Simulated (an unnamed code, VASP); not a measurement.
# H4C3 (C wire along [100], 9 atoms a period, H-terminated): VASP beside the unnamed code

Wanted: the spread between two codes on one cell, functional and k mesh. The cell is taken from a series of runs on this material, whose earlier steps may have relaxed, scaled, displaced or heated it; both programs get it as it stands.

Method: plane waves, with VASP 6.6.1 beside it; PBE and r2SCAN, in the unnamed code.

## 1. The structure

The cell holds 21 atoms: 9 C and 12 H. Its edges and angles: a = 11.663 Å, b = 11.663 Å, c = 3.740 Å, α = 90.0°, β = 90.0°, γ = 90.0°. Vacuum lies along a and b. The structure's axis is c.

## 2. VASP: single point, PBE

With cell and atoms fixed, the geometry can't cause a difference; cores, projectors, grids and the points listed under the comparison can.

Lines of VASP's logs that name or quote its potential files are left out.

File INCAR:

```
SYSTEM = H4C3
PREC = Accurate
ENCUT = 520
EDIFF = 1E-06
NELM = 120
ISMEAR = -1
SIGMA = 0.05
LREAL = .FALSE.
ALGO = Normal
GGA = PE
NBANDS = 45
LORBIT = 11
LWAVE = .FALSE.
LCHARG = .FALSE.
ISIF = 2
LASPH = .TRUE.
GGA_COMPAT = .FALSE.
EFERMI = MIDGAP
KPAR = 4
```

File POSCAR:

```
H4C3
1.0
   11.6630000000      0.0000000000      0.0000000000
    0.0000000000     11.6630000000      0.0000000000
    0.0000000000      0.0000000000      3.7403257719
C H
9 12
Direct
    0.3495301370      0.5000113440      0.0000000000
    0.5000113440      0.3495301370      0.0000000000
    0.5000113440      0.6504925510      0.0000000000
    0.6504925510      0.5000113440      0.0000000000
    0.4248441565      0.5751785315      0.2439264390
    0.5751785315      0.4248441565      0.2439264390
    0.5000113440      0.5000113440      0.5000000000
    0.4248441565      0.4248441565      0.7560735610
    0.5751785315      0.5751785315      0.7560735610
    0.2925336665      0.4446777465      0.1586158060
    0.4446777465      0.2925336665      0.1586158060
    0.5553449415      0.7074890215      0.1586158060
    0.7074890215      0.5553449415      0.1586158060
    0.3685653140      0.6314573740      0.4008336060
    0.6314573740      0.3685653140      0.4008336060
    0.3685653140      0.3685653140      0.5991663940
    0.6314573740      0.6314573740      0.5991663940
    0.2925336665      0.5553449415      0.8413841940
    0.4446777465      0.7074890215      0.8413841940
    0.5553449415      0.2925336665      0.8413841940
    0.7074890215      0.4446777465      0.8413841940
```

File KPOINTS:

```
Automatic mesh
0
Gamma
1 1 22
0 0 0
```

PAW data sets: C and H (PBE family, release 64).

Command:

```bash
mpirun -np 4 vasp_std
```

Numbers of over 12 decimals in the logs are rounded to 6 here.

The log of the run:

```text
[banner, memory and clock lines left out]
running    4 mpi-ranks, on    1 nodes
 distrk:  each k-point on    1 cores,    4 groups
 distr:  one band on    1 cores,    1 groups

 POSCAR found type information on POSCAR C H
 POSCAR found :  2 types and      21 ions
|                                                                             |
|               ----> ADVICE to this user running VASP <----                  |
|                                                                             |
|     You have a (more or less) 'large supercell' and for larger cells it     |
|     might be more efficient to use real-space projection operators.         |
|     Therefore, try LREAL= Auto in the INCAR file.                           |
|     Mind: For very accurate calculation, you might also keep the            |
|     reciprocal projection scheme (i.e. LREAL=.FALSE.).                      |
|                                                                             |

 LDA part: xc-table for (Slater+PW92), standard interpolation
 POSCAR, INCAR and KPOINTS ok, starting setup
 FFT: planning ... GRIDC
 FFT: planning ... GRID_SOFT
 FFT: planning ... GRID
 WAVECAR not read
 entering main loop
       N       E                     dE             d eps       ncg     rms          rms(c)
DAV:   1     0.324313154936E+03    0.32431E+03   -0.16913E+04  1080   0.798E+02
DAV:   2    -0.772097659897E+02   -0.40152E+03   -0.37221E+03  1585   0.192E+02
DAV:   3    -0.134943216004E+03   -0.57733E+02   -0.57272E+02  1480   0.765E+01
DAV:   4    -0.136714694035E+03   -0.17715E+01   -0.17662E+01  1488   0.167E+01
DAV:   5    -0.136768666046E+03   -0.53972E-01   -0.53928E-01  1560   0.273E+00    0.170E+01
DAV:   6    -0.128479066851E+03    0.82896E+01   -0.87836E+00  1355   0.106E+01    0.920E+00
DAV:   7    -0.126215384410E+03    0.22637E+01   -0.52136E+00  1408   0.787E+00    0.384E+00
DAV:   8    -0.125874543826E+03    0.34084E+00   -0.59138E-01  1464   0.296E+00    0.689E-01
DAV:   9    -0.125824931894E+03    0.49612E-01   -0.12524E-01  1358   0.135E+00    0.458E-01
DAV:  10    -0.125789562698E+03    0.35369E-01   -0.37983E-02  1350   0.705E-01    0.296E-01
DAV:  11    -0.125783803425E+03    0.57593E-02   -0.41552E-03  1387   0.308E-01    0.244E-01
DAV:  12    -0.125781021532E+03    0.27819E-02   -0.21904E-02  1212   0.538E-01    0.123E-01
DAV:  13    -0.125785462524E+03   -0.44410E-02   -0.29423E-03  1251   0.248E-01    0.699E-02
DAV:  14    -0.125791165154E+03   -0.57026E-02   -0.17675E-03  1281   0.138E-01    0.370E-02
DAV:  15    -0.125794721180E+03   -0.35560E-02   -0.26920E-04  1249   0.651E-02    0.257E-02
DAV:  16    -0.125796434872E+03   -0.17137E-02   -0.13763E-04  1252   0.389E-02    0.111E-02
DAV:  17    -0.125797303229E+03   -0.86836E-03   -0.78878E-05  1271   0.281E-02    0.901E-03
DAV:  18    -0.125797505022E+03   -0.20179E-03   -0.23899E-05  1246   0.142E-02    0.418E-03
DAV:  19    -0.125797562390E+03   -0.57368E-04   -0.79184E-06  1230   0.770E-03    0.154E-03
DAV:  20    -0.125797566832E+03   -0.44422E-05   -0.50150E-07  1080   0.273E-03    0.415E-04
DAV:  21    -0.125797567583E+03   -0.75069E-06   -0.24178E-07   930   0.159E-03
   1 F= -.12579757E+03 E0= -.12579757E+03  d E =-.100156E-18
```

Parts of OUTCAR (step 2):

```text
ion  position               nearest neighbor table
   1  0.350  0.500  0.000-  10 1.10  18 1.10   5 1.54   8 1.54
   2  0.500  0.350  0.000-  11 1.10  20 1.10   6 1.54   8 1.54
   3  0.500  0.650  0.000-  12 1.10  19 1.10   5 1.54   9 1.54
   4  0.650  0.500  0.000-  13 1.10  21 1.10   6 1.54   9 1.54
   5  0.425  0.575  0.244-  14 1.10   3 1.54   1 1.54   7 1.57
   6  0.575  0.425  0.244-  15 1.10   4 1.54   2 1.54   7 1.57
   7  0.500  0.500  0.500-   5 1.57   6 1.57   8 1.57   9 1.57
   8  0.425  0.425  0.756-  16 1.10   2 1.54   1 1.54   7 1.57
   9  0.575  0.575  0.756-  17 1.10   4 1.54   3 1.54   7 1.57
  10  0.293  0.445  0.159-   1 1.10
  11  0.445  0.293  0.159-   2 1.10
  12  0.555  0.707  0.159-   3 1.10
  13  0.707  0.555  0.159-   4 1.10
  14  0.369  0.631  0.401-   5 1.10
  15  0.631  0.369  0.401-   6 1.10
  16  0.369  0.369  0.599-   8 1.10
  17  0.631  0.631  0.599-   9 1.10
  18  0.293  0.555  0.841-   1 1.10
  19  0.445  0.707  0.841-   3 1.10
  20  0.555  0.293  0.841-   2 1.10
  21  0.707  0.445  0.841-   4 1.10

  LATTYP: Found a simple tetragonal cell.
 ALAT       =    11.6630000000
 C/A-ratio  =     0.3207001434

 Subroutine GETGRP returns: Found  8 space group operations
 (whereof  2 operations were pure point group operations)

The static configuration has the point symmetry C_1h.
 The point group associated with its full space group is D_2d.

 Found     12 irreducible k-points:

   k-points           NKPTS =     12   k-points in BZ     NKDIM =     12   number of bands    NBANDS=     45

   dimension x,y,z NGX =    90 NGY =   90 NGZ =   28
   dimension x,y,z NGXF=   180 NGYF=  180 NGZF=   56

   ENCUT  =  520.0 eV  38.22 Ry    6.18 a.u.  21.69 21.69  6.95*2*pi/ulx,y,z

   NELECT =      48.0000    total number of electrons

 k-points in reciprocal lattice and weights: Automatic mesh
   0.00000000  0.00000000  0.00000000       0.045
   0.00000000  0.00000000  0.04545455       0.091
   0.00000000  0.00000000  0.09090909       0.091
   0.00000000  0.00000000  0.13636364       0.091
   0.00000000  0.00000000  0.18181818       0.091
   0.00000000  0.00000000  0.22727273       0.091
   0.00000000  0.00000000  0.27272727       0.091
   0.00000000  0.00000000  0.31818182       0.091
   0.00000000  0.00000000  0.36363636       0.091
   0.00000000  0.00000000  0.40909091       0.091
   0.00000000  0.00000000  0.45454545       0.091
   0.00000000  0.00000000  0.50000000       0.045

 average (electrostatic) potential at core
       1 -56.4685       2 -56.4685       3 -56.4685       4 -56.4685       5 -56.5984
       6 -56.5984       7 -56.7523       8 -56.5984       9 -56.5984      10 -39.7640
      11 -39.7640      12 -39.7640      13 -39.7640      14 -39.7382      15 -39.7382
      16 -39.7382      17 -39.7382      18 -39.7640      19 -39.7640      20 -39.7640
      21 -39.7640

 E-fermi :  -1.7421

 k-point     1 :       0.0000    0.0000    0.0000
  band No.  band energies     occupation
    ...
     20      -6.1178      2.00000
     21      -6.0460      2.00000
     22      -4.9625      2.00000
     23      -3.8942      2.00000
     24      -3.8942      2.00000
     25       0.4100      0.00000
     26       1.4416      0.00000
     27       1.4729      0.00000
     28       1.4729      0.00000
     29       1.6506      0.00000
    ...

 k-point     2 :       0.0000    0.0000    0.0455
  band No.  band energies     occupation
    ...
     20      -6.1122      2.00000
     21      -6.0424      2.00000
     22      -4.9464      2.00000
     23      -3.9238      2.00000
     24      -3.9238      2.00000
     25       0.4354      0.00000
     26       1.4650      0.00000
     27       1.4917      0.00000
     28       1.4917      0.00000
     29       1.6682      0.00000
    ...

 k-point     3 :       0.0000    0.0000    0.0909
  band No.  band energies     occupation
    ...
     20      -6.0965      2.00000
     21      -6.0313      2.00000
     22      -4.9022      2.00000
     23      -4.0107      2.00000
     24      -4.0107      2.00000
     25       0.5105      0.00000
     26       1.5340      0.00000
     27       1.5480      0.00000
     28       1.5480      0.00000
     29       1.7209      0.00000
    ...

  Total        0.0766680      0.0766680      0.1466996      0.0000000     -0.0000000      0.0000000
  in kB        0.2414321      0.2414321      0.4619656      0.0000000     -0.0000000      0.0000000
  external PRESSURE =       0.3149432 kB  Pullay stress =       0.0000000 kB

  energy-cutoff  :      520.00
  volume of cell :      508.78
      direct lattice vectors                 reciprocal lattice vectors
    11.663000000  0.000000000  0.000000000     0.085741233  0.000000000  0.000000000
     0.000000000 11.663000000  0.000000000     0.000000000  0.085741233  0.000000000
     0.000000000  0.000000000  3.740325772     0.000000000  0.000000000  0.267356391

 POSITION                                       TOTAL-FORCE (eV/Angst)
 -----------------------------------------------------------------------------------
      4.07657      5.83163      0.00000        -0.008107     -0.000000      0.000000
      5.83163      4.07657      0.00000        -0.000000     -0.008107      0.000000
      5.83163      7.58669      0.00000        -0.000000      0.008107      0.000000
      7.58669      5.83163      0.00000         0.008107     -0.000000      0.000000
      4.95496      6.70831      0.91236         0.000809     -0.000809      0.006350
      6.70831      4.95496      0.91236        -0.000809      0.000809      0.006350
      5.83163      5.83163      1.87016        -0.000000      0.000000      0.000000
      4.95496      4.95496      2.82796         0.000809      0.000809     -0.006350
      6.70831      6.70831      2.82796        -0.000809     -0.000809     -0.006350
      3.41182      5.18628      0.59327        -0.015139     -0.017548      0.014679
      5.18628      3.41182      0.59327        -0.017548     -0.015139      0.014679
      6.47699      8.25144      0.59327         0.017548      0.015139      0.014679
      8.25144      6.47699      0.59327         0.015139      0.017548      0.014679
      4.29858      7.36469      1.49925        -0.017888      0.017888      0.015841
      7.36469      4.29858      1.49925         0.017888     -0.017888      0.015841
      4.29858      4.29858      2.24108        -0.017888     -0.017888     -0.015841
      7.36469      7.36469      2.24108         0.017888      0.017888     -0.015841
      3.41182      6.47699      3.14705        -0.015139      0.017548     -0.014679
      5.18628      8.25144      3.14705        -0.017548      0.015139     -0.014679
      6.47699      3.41182      3.14705         0.017548     -0.015139     -0.014679
      8.25144      5.18628      3.14705         0.015139     -0.017548     -0.014679
 -----------------------------------------------------------------------------------
    total drift:                               -0.000000     -0.000000     -0.000000

  FREE ENERGIE OF THE ION-ELECTRON SYSTEM (eV)
  ---------------------------------------------------
  free  energy   TOTEN  =      -125.7975675830 eV

  energy  without entropy=     -125.7975675830  energy(sigma->0) =     -125.79756758

 total charge
# of ion       s       p       d       tot
------------------------------------------
    1        0.836   1.769   0.000   2.605
    2        0.836   1.769   0.000   2.605
    3        0.836   1.769   0.000   2.605
    4        0.836   1.769   0.000   2.605
    5        0.828   1.741   0.000   2.570
    6        0.828   1.741   0.000   2.570
    7        0.819   1.692   0.000   2.511
    8        0.828   1.741   0.000   2.570
    9        0.828   1.741   0.000   2.570
   10        0.651   0.044   0.000   0.694
   11        0.651   0.044   0.000   0.694
   12        0.651   0.044   0.000   0.694
   13        0.651   0.044   0.000   0.694
   14        0.657   0.045   0.000   0.702
   15        0.657   0.045   0.000   0.702
   16        0.657   0.045   0.000   0.702
   17        0.657   0.045   0.000   0.702
   18        0.651   0.044   0.000   0.694
   19        0.651   0.044   0.000   0.694
   20        0.651   0.044   0.000   0.694
   21        0.651   0.044   0.000   0.694
--------------------------------------------------
tot         15.312  16.258   0.000  31.570

[... 3 further parts left out ...]
```

## 3. The unnamed code: single point, PBE

The unnamed code runs on its PAW soft_1 files.

The same cell, functional, mesh and smearing now go to the unnamed code, which takes its cutoff from its data sets.

File input.yaml:

```yaml
crystal:
  lattice:
    - [11.663, 0.0, 0.0]
    - [0.0, 11.663, 0.0]
    - [0.0, 0.0, 3.7403257719]
  atoms:
    - { symbol: C, position: [0.349530137, 0.500011344, 0.0] }
    - { symbol: C, position: [0.500011344, 0.349530137, 0.0] }
    - { symbol: C, position: [0.500011344, 0.650492551, 0.0] }
    - { symbol: C, position: [0.650492551, 0.500011344, 0.0] }
    - { symbol: H, position: [0.292533666, 0.444677746, 0.158615806] }
    - { symbol: H, position: [0.444677746, 0.292533666, 0.158615806] }
    - { symbol: H, position: [0.555344941, 0.707489021, 0.158615806] }
    - { symbol: H, position: [0.707489021, 0.555344941, 0.158615806] }
    - { symbol: C, position: [0.424844156, 0.575178531, 0.243926439] }
    - { symbol: C, position: [0.575178531, 0.424844156, 0.243926439] }
    - { symbol: H, position: [0.368565314, 0.631457374, 0.400833606] }
    - { symbol: H, position: [0.631457374, 0.368565314, 0.400833606] }
    - { symbol: C, position: [0.500011344, 0.500011344, 0.5] }
    - { symbol: H, position: [0.368565314, 0.368565314, 0.599166394] }
    - { symbol: H, position: [0.631457374, 0.631457374, 0.599166394] }
    - { symbol: C, position: [0.424844156, 0.424844156, 0.756073561] }
    - { symbol: C, position: [0.575178531, 0.575178531, 0.756073561] }
    - { symbol: H, position: [0.292533666, 0.555344941, 0.841384194] }
    - { symbol: H, position: [0.444677746, 0.707489021, 0.841384194] }
    - { symbol: H, position: [0.555344941, 0.292533666, 0.841384194] }
    - { symbol: H, position: [0.707489021, 0.444677746, 0.841384194] }
kpoints:
  mp_grid: { grid: [1, 1, 22] }
  band_path: { path: ["Γ", Z], npoints: 90 }
scf:
  occupations: { method: fermi_dirac, width: 0.05 }
hamiltonian:
  xc: pbe
  pseudopotentials: { kind: paw, paw: { folder: soft_1 } }
output:
  dos: { e_range: [-5, 4] }
  write_potential: true
  write_density: true
  volumetric_format: npy
```

Command:

```bash
dft run input.yaml --threads 4 --pin off --max-ram 16384MiB --backend cpu --events-out ev --progress --plain --runs-dir out
```

The log of the run:

```text
Engine: dft, aarch64-unknown-linux-gnu
Pseudopotentials: kind: paw
Pseudopotential: C, paw, valence charge 4, recommended cutoff 420 eV (normal), soft_1/C.paw
Pseudopotential: H, paw, valence charge 1, recommended cutoff 420 eV (normal), soft_1/H.paw
Functional definition: PBE
  parameter kappa = 0.804
  parameter beta = 0.066725
  exchange = pbe_x(kappa = kappa, mu = beta*pi^2/3)
  correlation = pbe_c(beta = beta)
Crystal: 21 atoms, lattice volume = 508.780 Å³
Basis set: ecut = 420 eV, 10021 PW (Γ)
Bands: 45, of which v1, the nominal top of the filled ones, is band 24 counted from 1 (23 counted from 0)
Symmetry: 8 space group operations
Space group: P-42m (ITA 111), of the structure as read, at distance tolerance 8.0e-5 Å
k-points: 12 of 22
Non-local potential: C, projectors of the file, l = 0: 2, l = 1: 2, l = 2: 1
Non-local potential: H, projectors of the file, l = 0: 2, l = 1: 1
PAW form: soft (Blöchl's): semilocal exchange-correlation on the pseudo side does not see the compensation charge
PAW one-centre angular grid: C, 110 points (default); XC on 64 Gauss nodes
PAW one-centre angular grid: H, 110 points (default); XC on 64 Gauss nodes
Initial density: superposition of atomic densities (neutral atoms: chi_scale 0, normalization atom)
Initial wavefunctions: pseudopotential atomic-orbital guess
Functional: x = pbe(κ = 0.804, μ = 0.219515), c = pbe(β = 0.066725)
SCF iter   1: F=—  HF=-2461.373181 eV  |F-HF|=—  |Δ(HF+E_count)|=         —  Δρ=6.96e-2  dr2=2.93e1  ethr=3.10e-3  ⟨swp⟩=8.2  Hψ=3143  notcnv=0  defer=25
preconditioner: auto → Resta (q_TF=auto, 1.841 Å⁻¹)  ε∞=1.5  [insulator: Δε(μ)=7.924 eV  Ē_g=16.916 eV  σ=0.050 eV  W_gap=1.00  n_scr=46 (ndim 8)  ℏωp=11.4 eV  f_vac=0.632  D(μ)=0.00/eV (n_scr^D=0)  ε∞_Penn≈1.5  vacuum switching on, ρ_ref=2.1e-2 e/Å³]
SCF iter   2: F=—  HF=-2452.017146 eV  |F-HF|=—  |Δ(HF+E_count)|=    9.36e0  Δρ=3.11e-2  dr2=3.07e0  ethr=3.10e-3  ⟨swp⟩=3.8  Hψ=1282  notcnv=0  defer=180
SCF iter   3: F=—  HF=-2451.180280 eV  |F-HF|=—  |Δ(HF+E_count)|=   8.37e-1  Δρ=9.99e-3  dr2=3.91e-1  ethr=3.10e-3  ⟨swp⟩=2.0  Hψ=695  notcnv=0  defer=180
SCF iter   4: F=—  HF=-2451.088230 eV  |F-HF|=—  |Δ(HF+E_count)|=   9.20e-2  Δρ=1.57e-3  dr2=1.08e-2  ethr=8.14e-4  ⟨swp⟩=3.9  Hψ=964  notcnv=0  defer=176
SCF iter   5: F=—  HF=-2451.088617 eV  |F-HF|=—  |Δ(HF+E_count)|=   3.87e-4  Δρ=5.24e-4  dr2=1.55e-3  ethr=2.25e-5  ⟨swp⟩=2.0  Hψ=632  notcnv=0  defer=176
SCF iter   6: F=—  HF=-2451.088551 eV  |F-HF|=—  |Δ(HF+E_count)|=   6.60e-5  Δρ=1.81e-4  dr2=7.07e-5  ethr=3.24e-6  ⟨swp⟩=2.0  Hψ=615  notcnv=0  defer=176
SCF iter   7: F=—  HF=-2451.088536 eV  |F-HF|=—  |Δ(HF+E_count)|=   1.54e-5  Δρ=2.74e-5  dr2=4.32e-6  ethr=1.47e-7  ⟨swp⟩=2.0  Hψ=788  notcnv=0  defer=176
SCF iter   8: F=—  HF=-2451.088536 eV  |F-HF|=—  |Δ(HF+E_count)|=   2.75e-7  Δρ=7.36e-6  dr2=2.29e-7  ethr=9.00e-9  ⟨swp⟩=2.2  Hψ=618  notcnv=0  defer=176
SCF iter   9: F=-2451.088536 eV  HF=-2451.088536 eV  |F-HF|=4.50e-8  |Δ(HF+E_count)|=   1.11e-7  Δρ=3.38e-6  dr2=5.82e-8  ethr=2.08e-10  ⟨swp⟩=22.2  Hψ=4430  notcnv=0
SCF 1 converged in 9 iterations: F = -2451.088536 eV  dr2 = 5.82e-8
  greatest PAW one-centre occupation: 0.652 electrons in one spin orbital (limit 2), on the C atom at site 3 (counted from 0), in its partial waves of l = 0
NSCF: frozen V_eff on 91 k-points
WARN: The output density's exchange-correlation potential varies sharply where the density is thin. Do not read a vacuum level from v_tot or v_xc, or from such a field of the output density. On a cell that repeats whose density bears no net charge and no dipole along the vacuum's axis use v_es (v_loc + v_h of the components); under efield.dipole_correction with no amplitude use v_es + v_field, which holds any externa [...]
SCF converged after 9 iterations
Free energy (F): -2451.088536 eV
Harris-Foulkes:  -2451.088536 eV  (|F-HF|=4.50e-8)
Internal energy: -2451.088536 eV  (E = F + TS)
E sigma→0 (E₀):  -2451.088536 eV
Fermi energy:    -1.309069 eV
--- Per-component energies (eV) ---
  E_band       = -457.547813
  E_kinetic    = 968.970246
  E_local      = -10546.721484  (includes V_loc(G=0)·N_el)
  E_nonlocal   = 214.436970
  E_hartree    = 4825.550605
  E_xc         = -534.811668
  E_vxc        = -665.510648  (∫ρ·V_xc dr)
  E_paw        = -908.048587  (= ΣΔE_a)
  E_vpaw       = -79.802681  (= ΣTr[D̂ρ^β])
  E_aug_tail   = -0.012825  (compensation charges beyond the density's cutoff)
  E_ewald      = 3529.548206
  E_smearing   = -0.000000  (= −TS)
  E_closure    = 0.000000  (closes the sum)
  Σ components = -2451.088536   (vs F -2451.088536, Δ=0.00e0)
--- Band table (eV; the first three rows and the last of 12) ---
  k-point 0: bands = [... 20 lower, -5.6299, -4.5447, -3.4759, -3.4759, 0.8269, 1.8576, 1.8909, 1.8909, ... 17 higher]
  k-point 1: bands = [... 20 lower, -5.6261, -4.5287, -3.5055, -3.5055, 0.8523, 1.8809, 1.9097, 1.9097, ... 17 higher]
  k-point 2: bands = [... 20 lower, -5.6151, -4.4844, -3.5924, -3.5924, 0.9273, 1.9498, 1.9660, 1.9660, ... 17 higher]
  k-point 11: bands = [... 20 lower, -5.2024, -5.0738, -5.0738, -4.5441, 3.1113, 3.4478, 3.7778, 3.8792, ... 17 higher]
```

Wall time 44 s (4 threads of Arm Neoverse V1, shared host); peak memory 1.4 GiB.

## 4. Side by side

Known differences besides the potentials themselves: the cutoff is 420 eV in the unnamed code and 520 eV in VASP. Total energies have different zeros and are not compared.

The two programs side by side:

```tsv
quantity	unnamed code	VASP	difference
gap on the k mesh (eV)	4.303	4.304	-0.001
```

A gap on the mesh is an upper bound, since the band edges may lie between its points.

(Continued in part 2 of 2.)

[Lines on the potential files, build, host, timing and source positions are cut from VASP's logs without a mark.]

[Logs are printed without paths, hosts, clocks, repeated set-up lines and the standing remarks that a program may print on its own settings, such as how far it seeks lower states.]

[Hosts, paths, dates, database ids (printed as entryN), source tags and the programs' standing remarks are cut or masked in the printed files.]

[VASP runs that did not converge can be left out without a line of their own.]
